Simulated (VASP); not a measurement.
Set up this calculation in VASP 6.6.1, as the native input.

* Task: single point
* Functional: PBE
* Potentials or basis: VASP PAW PBE potentials, release 64 (Li_sv, Si, K_sv)
* Cutoff: 520 eV
* k mesh: 3 × 3 × 1
* Occupations: gaussian, width 0.1 eV
* Spin: no spin polarisation
* Dipole correction: no
* Further INCAR settings: ALGO = Normal; EDIFF = 1e-06; NBANDS = 29

The structure of KLi2Si lies in POSCAR:

```
KLi2Si
1.0
    6.1488550000      0.0000000000      0.0000000000
    0.1881080000      4.6743830000      0.0000000000
    0.0000000000      0.0000000000     15.7920560000
Li Si K
4 2 2
Direct
    0.6330801650      0.0081063105      0.1477454234
    0.6188774942      1.0087451114      0.3623390140
    0.3479346548      0.4376329454      0.1554477770
    0.3694421249      0.4740465212      0.3679125125
    0.3455550381      0.9432994686      0.2686574820
    0.7197751449      0.4462702350      0.0369052009
    0.1038481867      0.9410581033      0.0524260426
    0.9366577440      0.3967473354      0.2762317332
```

The cell was built by a generator and needn't be a form met in nature.

These files were run (other wordings do the same):

INCAR

```
PREC = Accurate
ENCUT = 520
EDIFF = 1E-6
ISMEAR = 0
SIGMA = 0.1
LREAL = False
LASPH = True
NELM = 100
ALGO = Normal
ISIF = 2
LWAVE = False
LCHARG = False
GGA = PE
NBANDS = 29
```

KPOINTS

```
Automatic mesh
0
Gamma
  3 3 1
```

Potentials or basis: VASP PAW PBE potentials, release 64 (Li_sv, Si, K_sv).

Run with:

```sh
$ cat potpaw_PBE.64/Li_sv/POTCAR potpaw_PBE.64/Si/POTCAR potpaw_PBE.64/K_sv/POTCAR > POTCAR
$ mpirun -np 1 vasp_std > vasp.out
```

Results of the run:

The largest force is 0.998 eV/Å and the band gap on the k mesh is 0.05 eV, indirect (least direct gap 0.13 eV).

Caveat: the k mesh is coarse (spacing up to 0.45 Å⁻¹), so the values aren't converged.

Wall time 95 s on 1 thread of Intel(R) Xeon(R) 6975P-C (Granite Rapids), with other jobs on the host, peak memory 0.48 GiB.
